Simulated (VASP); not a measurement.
# CrTe2 (P-3m1) in VASP: further runs

The runs below take CrTe2 through relaxation of the atoms, with PBE, LDA.

All numbers are computed with VASP 6.6.1; they aren't measurements. Logs are shortened: lines on timing, memory, paths and dates and some standing lists are left out, and cuts for length are marked.

## 1. The crystal as given

The structure is trigonal, space group P-3m1 (No. 164). Conventional cell: a = 3.750 Å, b = 3.750 Å, c = 6.130 Å, α = 90.00°, β = 90.00°, γ = 120.00°. Cr (site symmetry -3m) has 6 Te at 2.66 Å as nearest neighbours. Te (site symmetry 3m) has 3 Cr at 2.66 Å as nearest neighbours.

The cell was built by a generator and isn't the measured one.

## 2. Relaxation of the atoms, PBE, collinear spin, ferromagnetic start

Input file INCAR:

```
PREC = Accurate
ENCUT = 520
EDIFF = 1E-6
ISMEAR = -1
SIGMA = 0.05
LREAL = False
LASPH = True
NELM = 150
ALGO = Normal
ISIF = 2
LWAVE = False
LCHARG = False
ISPIN = 2
MAGMOM = 3 0 0
LORBIT = 11
LMAXMIX = 4
GGA = PE
IBRION = 2
NSW = 40
EDIFFG = -0.01
```

Input file KPOINTS:

```
Automatic mesh
0
Gamma
  12 12 8
```

Input file POSCAR:

```
CrTe2
1.0
    3.7500000000      0.0000000000      0.0000000000
   -1.8750000000      3.2475952642      0.0000000000
    0.0000000000      0.0000000000      6.1300000000
Cr Te
1 2
Direct
    0.0000000000      0.0000000000      0.0000000000
    0.3333333333      0.6666666667      0.2530000000
    0.6666666667      0.3333333333      0.7470000000
```

Potentials or basis: VASP PAW PBE potentials, release 64 (Cr_pv, Te).

On the command line:

```
> cat potpaw_PBE.64/Cr_pv/POTCAR potpaw_PBE.64/Te/POTCAR > POTCAR
> mpirun -np 1 vasp_std > vasp.out
```

OUTCAR:

```text
PREC = Accurate
   ENCUT = 520
   EDIFF = 1E-6
   ISMEAR = -1
   LREAL = False
   LASPH = True
   NELM = 150
   ISIF = 2
   ISPIN = 2
   LORBIT = 11
   GGA = PE
   IBRION = 2
   NSW = 40
   EDIFFG = -0.01

 ion  position               nearest neighbor table
   1  0.000  0.000  0.000-   2 2.66   3 2.66   3 2.66   2 2.66   3 2.66   2 2.66
   2  0.333  0.667  0.253-   1 2.66   1 2.66   1 2.66
   3  0.667  0.333  0.747-   1 2.66   1 2.66   1 2.66

  LATTYP: Found a hexagonal cell.
 ALAT       =     3.7500000000
 C/A-ratio  =     1.6346666667

  Lattice vectors:

 A1 = (   3.7500000000,   0.0000000000,   0.0000000000)
 A2 = (  -1.8750000000,   3.2475952642,   0.0000000000)
 A3 = (   0.0000000000,   0.0000000000,   6.1300000000)

Analysis of symmetry for initial positions (statically):
=====================================================================
 Subroutine PRICEL returns:
 Original cell was already a primitive cell.

 Routine SETGRP: Setting up the symmetry group for a
 hexagonal supercell.

 Subroutine GETGRP returns: Found 12 space group operations
 (whereof 12 operations were pure point group operations)
 out of a pool of 24 trial point group operations.

The static configuration has the point symmetry D_3d.

Analysis of symmetry for dynamics (positions and initial velocities):
=====================================================================
 Subroutine PRICEL returns:
 Original cell was already a primitive cell.

 Routine SETGRP: Setting up the symmetry group for a
 hexagonal supercell.

 Subroutine GETGRP returns: Found 12 space group operations
 (whereof 12 operations were pure point group operations)
 out of a pool of 24 trial point group operations.

The dynamic configuration has the point symmetry D_3d.

Analysis of structural, dynamic, and magnetic symmetry:
=====================================================================
 Subroutine PRICEL returns:
 Original cell was already a primitive cell.

 Routine SETGRP: Setting up the symmetry group for a
 hexagonal supercell.

 Subroutine GETGRP returns: Found 12 space group operations
 (whereof 12 operations were pure point group operations)
 out of a pool of 24 trial point group operations.

The overall configuration has the point symmetry D_3d.

 Subroutine INISYM returns: Found 12 space group operations
 (whereof 12 operations are pure point group operations),
 and found     1 'primitive' translations

----------------------------------------------------------------------------------------

                                     Primitive cell

  volume of cell :      74.6541

  direct lattice vectors                    reciprocal lattice vectors
     3.750000000  0.000000000  0.000000000     0.266666667  0.153960072  0.000000000
    -1.875000000  3.247595264  0.000000000     0.000000000  0.307920144  0.000000000
     0.000000000  0.000000000  6.130000000     0.000000000  0.000000000  0.163132137

  length of vectors
     3.750000000  3.750000000  6.130000000     0.307920144  0.307920144  0.163132137

  position of ions in fractional coordinates (direct lattice)
     0.000000000  0.000000000  0.000000000
     0.333333333  0.666666667  0.253000000
     0.666666667  0.333333333  0.747000000

  ion indices of the primitive-cell ions
   primitive index   ion index
                 1           1
                 2           2
                 3           3

----------------------------------------------------------------------------------------

 KPOINTS: Automatic mesh

Automatic generation of k-mesh.
 Grid dimensions read from file:
 generate k-points for:   12   12    8

 Generating k-lattice:

  Cartesian coordinates                     Fractional coordinates (reciprocal lattice)
     0.022222222  0.012830006  0.000000000     0.083333333  0.000000000  0.000000000
     0.000000000  0.025660012  0.000000000     0.000000000  0.083333333  0.000000000
     0.000000000  0.000000000  0.020391517     0.000000000  0.000000000  0.125000000

  Length of vectors
     0.025660012  0.025660012  0.020391517

  Shift w.r.t. Gamma in fractional coordinates (k-lattice)
     0.000000000  0.000000000  0.000000000

 Subroutine IBZKPT returns following result:
 ===========================================

 Found    131 irreducible k-points:

 Following reciprocal coordinates:
            Coordinates               Weight
  0.000000  0.000000  0.000000      1.000000
  0.083333 -0.000000  0.000000      6.000000
  0.166667 -0.000000  0.000000      6.000000
  0.250000  0.000000  0.000000      6.000000
  0.333333 -0.000000  0.000000      6.000000
  0.416667  0.000000  0.000000      6.000000
[... 16 lines left out ...]
  0.166667 -0.000000  0.125000      6.000000
  0.000000  0.166667  0.125000      6.000000
 [... further k-points ...]
   k-points           NKPTS =    131   k-points in BZ     NKDIM =    131   number of bands    NBANDS=     18
   number of dos      NEDOS =    301   number of ions     NIONS =      3
   total plane-waves  NPLWV =  37632
   dimension x,y,z NGX =    28 NGY =   28 NGZ =   48
   dimension x,y,z NGXF=    56 NGYF=   56 NGZF=   96
   ions per type =               1   2
   NGX,Y,Z   is equivalent  to a cutoff of  12.41, 12.41, 13.02 a.u.
   NGXF,Y,Z  is equivalent  to a cutoff of  24.83, 24.83, 26.04 a.u.
 SYSTEM =  unknown system
   PREC   = accura    normal or accurate (medium, high low for compatibility)
   ISTART =      0    job   : 0-new  1-cont  2-samecut
   ICHARG =      2    charge: 1-file 2-atom 10-const
   ISPIN  =      2    spin polarized calculation?
   LNONCOLLINEAR =      F non collinear calculations
   LSORBIT =      F    spin-orbit coupling
   LASPH  =      T    aspherical Exc in radial PAW
   ENCUT  =  520.0 eV  38.22 Ry    6.18 a.u.   6.97  6.97 11.40*2*pi/ulx,y,z
   NELM   =    150;   NELMIN=  2; NELMDL= -5     # of ELM steps
   EDIFF  = 0.1E-05   stopping-criterion for ELM
   LREAL  =      F    real-space projection
   EDIFFG = -.1E-01   stopping-criterion for IOM
   NSW    =     40    number of steps for IOM
   IBRION =      2    ionic relax: 0-MD 1-quasi-New 2-CG
   NFREE  =      1    steps in history (QN), initial steepest desc. (CG)
   ISIF   =      2    stress and relaxation
   ISYM   =      2    0-nonsym 1-usesym 2-fastsym
   POTIM  = 0.5000    time-step for ionic-motion
   TEBEG  =    0.0;   TEEND  =   0.0 temperature during run
   PSTRESS=    0.0 pullay stress
   NELECT =      24.0000    total number of electrons
   NUPDOWN=      -1.0000    fix difference up-down
   EMIN   =  10.00;   EMAX   =-10.00  energy-range for DOS
   EFERMI =   0.00;   METHOD = LEGACY
   ISMEAR =    -1;   SIGMA  =   0.05  broadening in eV -4-tet -1-fermi 0-gaus
   EFERMI_NEDOS =   21; number of points for ismear=-14 and -15
   IALGO  =     38    algorithm
   IMIX   =      4    mixing-type and parameters
     AMIX     =   0.40;   BMIX     =  1.00
     AMIX_MAG =   1.60;   BMIX_MAG =  1.00
  volume/ion in A,a.u.               =      24.88       167.93
  Fermi-wavevector in a.u.,A,eV,Ry     =   1.121486  2.119302 17.112481  1.257732
  Thomas-Fermi vector in A             =   2.258140
   LORBIT       =     11    0 simple, 1 ext, 2 COOP (PROOUT), +10 PAW based schemes
   GGA     = PE    functional components
   LHFCALC =     F    Hartree Fock is set to
   AEXX    =    0.0000 exact exchange contribution
   IVDW    =     0    specifies the selected vdW correction
   LEPSILON=     F    determine dielectric tensor
   LRPA    =     F    only Hartree local field effects (RPA)
 conjugate gradient relaxation of ions
 spin polarized calculation
  energy-cutoff  :      520.00
  volume of cell :       74.65
 maximum number of plane-waves:      2028
   NGX = 13   NGY = 13   NGZ = 23

--------------------------------------- Ionic step        1  -------------------------------------------

 number of electron      24.0000006 magnetization       2.4099452

 Free energy of the ion-electron system (eV)
  ---------------------------------------------------
  ext. energy  EPLUGINS =         0.00000000
  ---------------------------------------------------
  free energy    TOTEN  =       -16.36330805 eV

  energy without entropy =      -16.35054525  energy(sigma->0) =      -16.35692665

------------------------ aborting loop because EDIFF is reached ----------------------------------------

  FORCE on cell =-STRESS in cart. coord.  units (eV):
  Direction    XX          YY          ZZ          XY          YZ          ZX
  --------------------------------------------------------------------------------------
  -------------------------------------------------------------------------------------
  Total        1.4414147      1.4414147      1.1572090      0.0000000      0.0000000      0.0000000
  in kB       30.9346975     30.9346975     24.8352626      0.0000000      0.0000000      0.0000000
  external PRESSURE =      28.9015525 kB  Pullay stress =       0.0000000 kB

 VOLUME and BASIS-vectors are now :
 -----------------------------------------------------------------------------
  energy-cutoff  :      520.00
  volume of cell :       74.65
      direct lattice vectors                 reciprocal lattice vectors
     3.750000000  0.000000000  0.000000000     0.266666667  0.153960072  0.000000000
    -1.875000000  3.247595264  0.000000000     0.000000000  0.307920144  0.000000000
     0.000000000  0.000000000  6.130000000     0.000000000  0.000000000  0.163132137
[... 75 lines left out ...]
 POSITION                                       TOTAL-FORCE (eV/Angst)
 -----------------------------------------------------------------------------------
      0.00000      0.00000      0.00000         0.000000      0.000000      0.000000
     -0.00000      2.16506      1.57776        -0.000000      0.000000     -0.023377
      1.87500      1.08253      4.55224         0.000000      0.000000      0.023377
 -----------------------------------------------------------------------------------
    total drift:                               -0.000000      0.000000     -0.000000

  FREE ENERGIE OF THE ION-ELECTRON SYSTEM (eV)
  ---------------------------------------------------
  free  energy   TOTEN  =       -16.3684217504 eV

  energy  without entropy=      -16.3559476471  energy(sigma->0) =      -16.36218470

--------------------------------------- Ionic step        4  -------------------------------------------

 number of electron      24.0000006 magnetization       2.4141857

 Free energy of the ion-electron system (eV)
  ---------------------------------------------------
  ext. energy  EPLUGINS =         0.00000000
  ---------------------------------------------------
  free energy    TOTEN  =       -16.36848806 eV

  energy without entropy =      -16.35598508  energy(sigma->0) =      -16.36223657

 E-fermi :   7.0485     XC(G=0): -10.1352

 val. band max:        7.0412652368   @ k =   0.0833   0.0833   0.0000
 cond. band min:       7.0499306799   @ k =   0.0000   0.3333   0.2500
 fundamental gap:      0.0086654431
 Fermi energy:         7.0485215997

 spin component 1

 k-point     1 :       0.0000    0.0000    0.0000
  band No.  band energies     occupation
      1     -36.7873      1.00000
      2     -36.7793      1.00000
      3     -36.7793      1.00000
      4      -5.6096      1.00000
      5      -3.6417      1.00000
      6       1.5636      1.00000
[... 10 lines left out ...]
     17      12.1346      0.00000
     18      13.3551      0.00000
[... 463 lines left out ...]
 k-point    24 :       0.0000    0.1667    0.1250
  band No.  band energies     occupation
      1     -36.7867      1.00000
      2     -36.7823      1.00000
      3     -36.7800      1.00000
      4      -5.2455      1.00000
      5      -3.5870      1.00000
      6       2.0996      1.00000
[... 10 lines left out ...]
     17      12.7021      0.00000
     18      13.3587      0.00000

 [... further k-points ...]

 spin component 2

 k-point     1 :       0.0000    0.0000    0.0000
  band No.  band energies     occupation
      1     -34.1486      1.00000
      2     -34.0650      1.00000
      3     -34.0650      1.00000
      4      -5.6781      1.00000
      5      -3.7910      1.00000
      6       1.7316      1.00000
[... 10 lines left out ...]
     17      12.2101      0.00000
     18      13.8561      0.00000
[... 505 lines left out ...]
 POSITION                                       TOTAL-FORCE (eV/Angst)
 -----------------------------------------------------------------------------------
      0.00000      0.00000      0.00000        -0.000000      0.000000      0.000000
     -0.00000      2.16506      1.57513         0.000000      0.000000      0.000028
      1.87500      1.08253      4.55487        -0.000000     -0.000000     -0.000028
 -----------------------------------------------------------------------------------
    total drift:                               -0.000000     -0.000000     -0.000000

  FREE ENERGIE OF THE ION-ELECTRON SYSTEM (eV)
  ---------------------------------------------------
  free  energy   TOTEN  =       -16.3684880606 eV

  energy  without entropy=      -16.3559850784  energy(sigma->0) =      -16.36223657

 reached required accuracy - stopping structural energy minimisation

 total charge

# of ion       s       p       d       tot
------------------------------------------
    1        0.286   6.244   4.168  10.697
    2        1.388   1.960   0.044   3.391
    3        1.388   1.960   0.044   3.391
--------------------------------------------------
tot          3.061  10.164   4.255  17.480

 magnetization (x)

# of ion       s       p       d       tot
------------------------------------------
    1        0.043   0.023   2.628   2.695
    2       -0.004  -0.164   0.006  -0.162
    3       -0.004  -0.164   0.006  -0.162
--------------------------------------------------
tot          0.035  -0.306   2.640   2.370
```

It took 6.1 min on 1 thread of Intel Xeon Platinum 8488C (Sapphire Rapids), shared host; peak memory 0.42 GiB.

What came out:

| Item | Value |
| --- | --- |
| Free energy | -16.3685 eV |
| Energy gained by relaxing | 1.7 meV/atom |
| Ionic steps | 4 |
| Pressure after relaxing | 2.1 GPa |
| Band gap on the k mesh | none (metal or under the smearing width) |
| Net moment | 2.41 μB per cell |
| Site moments | Cr +2.69; Te -0.16 μB |
| Valence electrons inside the program's atomic spheres | Cr 10.70; Te 3.39 |

Step by step:
```
step  energy change (eV)  largest force (eV/Å)  pressure (GPa)
   1              0.0000                0.2164            2.89
   2             -0.0035                0.1229            2.55
   3             -0.0051                0.0234            2.03
   4             -0.0052                0.0000            2.11
```

Final structure:
```
Cr Te
1.0
     3.75000    0.00000    0.00000
    -1.87500    3.24760    0.00000
     0.00000    0.00000    6.13000
Cr Te
1 2
Direct
  0.00000 0.00000 0.00000
  0.33333 0.66667 0.25695
  0.66667 0.33333 0.74304
```

Levels at points of the mesh, in eV from the Fermi level:
Spin up:
| k point | band 10 | band 11 | band 12 | band 13 | band 14 | band 15 | band 16 | band 17 |
| --- | --- | --- | --- | --- | --- | --- | --- | --- |
| (0.00, 0.00, 0.00) | -1.21 | -1.09 | 1.27 | 1.27 | 1.40 | 2.57 | 2.57 | 5.09 |
| (0.50, 0.00, 0.00) | -2.29 | -1.32 | -1.07 | -0.80 | -0.56 | 1.35 | 2.78 | 4.97 |
| (0.00, 0.00, 0.50) | -1.22 | -1.22 | -0.27 | 0.91 | 0.91 | 3.07 | 3.07 | 5.58 |
| (0.50, 0.00, 0.50) | -1.42 | -0.80 | -0.75 | -0.68 | -0.62 | 1.84 | 2.48 | 4.47 |
Spin down:
| k point | band 9 | band 10 | band 11 | band 12 | band 13 | band 14 |
| --- | --- | --- | --- | --- | --- | --- |
| (0.00, 0.00, 0.00) | 1.13 | 1.13 | 1.20 | 1.20 | 1.25 | 1.37 |
| (0.50, 0.00, 0.00) | -2.07 | -1.48 | -1.38 | 0.83 | 1.94 | 2.13 |
| (0.00, 0.00, 0.50) | -1.42 | 0.75 | 0.75 | 1.19 | 1.19 | 1.92 |
| (0.50, 0.00, 0.50) | -1.86 | -0.78 | -0.71 | 0.67 | 1.91 | 2.14 |

Caveat: this functional lacks dispersion, which binds the layers, so the pressure and a relaxed spacing across them are unreliable; a cell with one magnetic atom can't hold antiferromagnetic order, which such compounds often take. Spin-orbit coupling is left out, which matters for the levels of Te.

## 3. Relaxation of the atoms, LDA, collinear spin, ferromagnetic start

INCAR: that of step 2 with these lines changed.

```diff
@@ -16,3 +16,3 @@
 LMAXMIX = 4
-GGA = PE
+GGA = CA
 IBRION = 2
```

KPOINTS is that of step 2.

POSCAR is that of step 2.

Potentials or basis: VASP PAW LDA potentials, release 64 (Cr_pv, Te).

On the command line:

```
> cat potpaw_LDA.64/Cr_pv/POTCAR potpaw_LDA.64/Te/POTCAR > POTCAR
> mpirun -np 1 vasp_std > vasp.out
```

Wall time 5.4 min (1 thread of Intel Xeon Platinum 8488C (Sapphire Rapids), shared host); peak memory 0.39 GiB.

It converged, with:

| Property | Result |
| --- | --- |
| Free energy | -18.4151 eV |
| Energy gained by relaxing | 1.9 meV/atom |
| Ionic steps | 4 |
| Pressure after relaxing | -2.5 GPa |
| Band gap on the k mesh | none (metal or under the smearing width) |
| Net moment | 2.33 μB per cell |
| Site moments | Cr +2.49; Te -0.12 μB |
| Valence electrons inside the program's atomic spheres | Cr 10.77; Te 3.41 |

Stress tensor (GPa, compression positive):
```
-2.46  0.00  0.00
 0.00 -2.46  0.00
 0.00  0.00 -2.61
```

The path:
```tsv
step	energy change (eV)	largest force (eV/Å)	pressure (GPa)
1	0.0000	0.2156	-3.36
2	-0.0036	0.1278	-3.09
3	-0.0055	0.0181	-2.56
4	-0.0056	0.0004	-2.51
```

Final structure:
```
CELL_PARAMETERS angstrom
3.75000 0.00000 0.00000
-1.87500 3.24760 0.00000
0.00000 0.00000 6.13000
ATOMIC_POSITIONS crystal
Cr 0.00000 0.00000 0.00000
Te 0.33333 0.66667 0.24883
Te 0.66667 0.33333 0.75117
```

Levels at points of the mesh, in eV from the Fermi level:
Spin up:
```csv
k point,band 10,band 11,band 12,band 13,band 14,band 15,band 16,band 17
"(0.00, 0.00, 0.00)",-1.13,-0.88,1.13,1.13,1.28,2.64,2.64,4.53
"(0.50, 0.00, 0.00)",-2.45,-1.45,-0.96,-0.71,-0.46,1.40,2.77,4.52
"(0.00, 0.00, 0.50)",-1.14,-1.14,-0.11,0.83,0.83,3.06,3.06,4.53
"(0.50, 0.00, 0.50)",-1.28,-0.98,-0.78,-0.71,-0.51,1.94,2.47,4.43
```
Spin down:
| k point | band 7 | band 8 | band 9 | band 10 | band 11 | band 12 | band 13 | band 14 | band 15 | band 16 |
| --- | --- | --- | --- | --- | --- | --- | --- | --- | --- | --- |
| (0.00, 0.00, 0.00) | -1.77 | -1.77 | 0.74 | 0.74 | 0.98 | 1.10 | 1.10 | 1.23 | 3.39 | 3.39 |
| (0.50, 0.00, 0.00) | -3.72 | -2.74 | -2.18 | -1.66 | -1.41 | 0.54 | 1.43 | 1.59 | 2.53 | 3.63 |
| (0.00, 0.00, 0.50) | -2.23 | -1.68 | -1.68 | 0.73 | 0.73 | 0.79 | 0.79 | 1.55 | 3.82 | 3.82 |
| (0.50, 0.00, 0.50) | -4.73 | -2.04 | -1.96 | -0.92 | -0.74 | 0.32 | 1.41 | 1.59 | 2.86 | 3.62 |

Caveat: a cell with one magnetic atom can't hold antiferromagnetic order, which such compounds often take. Spin-orbit coupling is left out, which matters for the levels of Te.
